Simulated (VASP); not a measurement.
Here is the system:

```xyz
2
Lattice="3.1406 0.0000 0.0000 0.0000 3.1406 0.0000 0.0000 0.0000 3.1406" Properties=species:S:1:pos:R:3 pbc="T T T"
Sr     0.0000     0.0000     0.0000
O      1.5703     1.5703     1.5703
```

Method: PBE GGA, VASP's PBE PAW potentials (set 64) (plane waves; VASP 6.6.1). Settings: 520 eV cut-off, 9×9×9 Γ-centred mesh, tetrahedra with Blöchl corrections, potentials Sr_sv O.

Q: Tabulate the total density of states (states/eV per cell) against energy (eV; zero at the valence-band maximum or, without a gap, the Fermi level).

A: 
```json
[
 {"E (eV)": "-9.96", "DOS (states/eV)": "0.00"},
 {"E (eV)": "-9.72", "DOS (states/eV)": "0.00"},
 {"E (eV)": "-9.60", "DOS (states/eV)": "0.00"},
 {"E (eV)": "-9.36", "DOS (states/eV)": "0.00"},
 {"E (eV)": "-9.12", "DOS (states/eV)": "0.00"},
 {"E (eV)": "-8.88", "DOS (states/eV)": "0.00"},
 {"E (eV)": "-8.76", "DOS (states/eV)": "0.00"},
 {"E (eV)": "-8.52", "DOS (states/eV)": "0.00"},
 {"E (eV)": "-8.28", "DOS (states/eV)": "0.00"},
 {"E (eV)": "-8.16", "DOS (states/eV)": "0.00"},
 {"E (eV)": "-7.92", "DOS (states/eV)": "0.00"},
 {"E (eV)": "-7.68", "DOS (states/eV)": "0.00"},
 {"E (eV)": "-7.44", "DOS (states/eV)": "0.00"},
 {"E (eV)": "-7.32", "DOS (states/eV)": "0.00"},
 {"E (eV)": "-7.08", "DOS (states/eV)": "0.00"},
 {"E (eV)": "-6.84", "DOS (states/eV)": "0.00"},
 {"E (eV)": "-6.72", "DOS (states/eV)": "0.00"},
 {"E (eV)": "-6.48", "DOS (states/eV)": "0.00"},
 {"E (eV)": "-6.24", "DOS (states/eV)": "0.00"},
 {"E (eV)": "-6.12", "DOS (states/eV)": "0.00"},
 {"E (eV)": "-5.88", "DOS (states/eV)": "0.00"},
 {"E (eV)": "-5.64", "DOS (states/eV)": "0.00"},
 {"E (eV)": "-5.40", "DOS (states/eV)": "0.00"},
 {"E (eV)": "-5.28", "DOS (states/eV)": "0.00"},
 {"E (eV)": "-5.04", "DOS (states/eV)": "0.00"},
 {"E (eV)": "-4.80", "DOS (states/eV)": "0.00"},
 {"E (eV)": "-4.68", "DOS (states/eV)": "0.00"},
 {"E (eV)": "-4.44", "DOS (states/eV)": "0.00"},
 {"E (eV)": "-4.20", "DOS (states/eV)": "0.00"},
 {"E (eV)": "-3.96", "DOS (states/eV)": "0.00"},
 {"E (eV)": "-3.84", "DOS (states/eV)": "0.00"},
 {"E (eV)": "-3.60", "DOS (states/eV)": "0.00"},
 {"E (eV)": "-3.36", "DOS (states/eV)": "0.00"},
 {"E (eV)": "-3.24", "DOS (states/eV)": "0.00"},
 {"E (eV)": "-3.00", "DOS (states/eV)": "0.00"},
 {"E (eV)": "-2.76", "DOS (states/eV)": "0.10"},
 {"E (eV)": "-2.52", "DOS (states/eV)": "0.71"},
 {"E (eV)": "-2.40", "DOS (states/eV)": "0.97"},
 {"E (eV)": "-2.16", "DOS (states/eV)": "1.61"},
 {"E (eV)": "-1.92", "DOS (states/eV)": "3.23"},
 {"E (eV)": "-1.80", "DOS (states/eV)": "3.63"},
 {"E (eV)": "-1.56", "DOS (states/eV)": "2.33"},
 {"E (eV)": "-1.32", "DOS (states/eV)": "2.00"},
 {"E (eV)": "-1.20", "DOS (states/eV)": "2.27"},
 {"E (eV)": "-0.96", "DOS (states/eV)": "2.26"},
 {"E (eV)": "-0.72", "DOS (states/eV)": "2.36"},
 {"E (eV)": "-0.48", "DOS (states/eV)": "4.29"},
 {"E (eV)": "-0.36", "DOS (states/eV)": "5.40"},
 {"E (eV)": "-0.12", "DOS (states/eV)": "0.65"},
 {"E (eV)": "0.12", "DOS (states/eV)": "0.00"},
 {"E (eV)": "0.24", "DOS (states/eV)": "0.00"},
 {"E (eV)": "0.48", "DOS (states/eV)": "0.00"},
 {"E (eV)": "0.72", "DOS (states/eV)": "0.00"},
 {"E (eV)": "0.96", "DOS (states/eV)": "0.00"},
 {"E (eV)": "1.08", "DOS (states/eV)": "0.00"},
 {"E (eV)": "1.32", "DOS (states/eV)": "0.00"},
 {"E (eV)": "1.56", "DOS (states/eV)": "0.00"},
 {"E (eV)": "1.68", "DOS (states/eV)": "0.00"},
 {"E (eV)": "1.92", "DOS (states/eV)": "0.00"},
 {"E (eV)": "2.16", "DOS (states/eV)": "0.00"},
 {"E (eV)": "2.40", "DOS (states/eV)": "0.00"},
 {"E (eV)": "2.52", "DOS (states/eV)": "0.00"},
 {"E (eV)": "2.76", "DOS (states/eV)": "0.00"},
 {"E (eV)": "3.00", "DOS (states/eV)": "0.07"},
 {"E (eV)": "3.12", "DOS (states/eV)": "0.10"},
 {"E (eV)": "3.36", "DOS (states/eV)": "0.20"},
 {"E (eV)": "3.60", "DOS (states/eV)": "0.35"},
 {"E (eV)": "3.72", "DOS (states/eV)": "0.41"},
 {"E (eV)": "3.96", "DOS (states/eV)": "0.60"},
 {"E (eV)": "4.20", "DOS (states/eV)": "0.76"},
 {"E (eV)": "4.44", "DOS (states/eV)": "1.19"},
 {"E (eV)": "4.56", "DOS (states/eV)": "1.42"},
 {"E (eV)": "4.80", "DOS (states/eV)": "1.25"},
 {"E (eV)": "5.04", "DOS (states/eV)": "0.84"},
 {"E (eV)": "5.16", "DOS (states/eV)": "0.87"},
 {"E (eV)": "5.40", "DOS (states/eV)": "0.98"},
 {"E (eV)": "5.64", "DOS (states/eV)": "1.06"},
 {"E (eV)": "5.88", "DOS (states/eV)": "1.32"},
 {"E (eV)": "6.00", "DOS (states/eV)": "1.49"},
 {"E (eV)": "6.24", "DOS (states/eV)": "2.11"}
]
```
Within 2 eV below the valence-band maximum the largest weight inside VASP's projection spheres is O p.

The structure was generated: SrO was put into the CsCl type type (Pm-3m), which need not be its known phase. It was relaxed first, which changed the volume by -21 %.
